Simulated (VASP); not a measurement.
EuNi2:

```
CELL_PARAMETERS angstrom
3.97287 0.00000 0.00000
-1.98644 3.44061 0.00000
0.00000 0.00000 4.30167
ATOMIC_POSITIONS crystal
Eu 0.00000 0.00000 0.00000
Ni 0.33333 0.66667 0.50000
Ni 0.66667 0.33333 0.50000
```

The cell comes from a database or a generator and needn't be the stable form of this composition.

```yaml
Program: VASP 6.6.1
Task: relaxation of cell and atoms
Functional: PBEsol
Potentials_or_basis: VASP PAW PBE potentials, release 64 (Eu, Ni)
Cutoff: 600 eV
k_mesh: 10 × 10 × 8
Occupations: gaussian, width 0.05 eV
Spin: collinear spin, typed start
Starting_moments: "[7.0, 0.8, 0.8] μB"
```

At the start: pressure -6.7 GPa; volume 19.60 Å³/atom.

Q: Where does the relaxation end?

A: Over 8 steps the energy falls by 50.0 meV/atom and the volume is 17.63 Å³/atom (-10.0 %); space group P6/mmm (No. 191, to 0.05 Å); moment 6.83 μB per cell.

Step by step:
| step | energy change (eV) | largest force (eV/Å) | pressure (GPa) | volume (Å³) |
| --- | --- | --- | --- | --- |
| 1 | 0.0000 | 0.0000 | -6.75 | 58.80 |
| 2 | -0.1131 | 0.0000 | 2.93 | 52.05 |
| 3 | -0.1244 | 0.0000 | 0.27 | 53.47 |
| 4 | -0.1411 | 0.0000 | 0.18 | 53.22 |
| 5 | -0.1499 | 0.0000 | 0.17 | 52.80 |
| 6 | -0.1499 | 0.0000 | 0.18 | 52.81 |
| 7 | -0.1498 | 0.0000 | -0.17 | 53.00 |
| 8 | -0.1499 | 0.0000 | 0.00 | 52.89 |

Final structure:
```
Eu Ni
1.0
     3.91930    0.00000    0.00000
    -1.95965    3.39421    0.00000
     0.00000    0.00000    3.97616
Eu Ni
1 2
Cartesian
  0.0000 0.0000 3.9762
  0.0000 2.2628 1.9881
  1.9596 1.1314 1.9881
```

Caveat: the PAW data sets were made with another functional, which shifts forces and pressure a little; without U or exact exchange the f levels are misplaced, which can close gaps and shift moments and volumes.

Cost: the PBEsol cell relaxation behind this (3 atoms in its input) needed 27 min on one MPI rank of AMD EPYC 9R45 (Zen 5). Command: `mpirun -np 1 vasp_std > vasp.out`. The host was shared with other jobs.
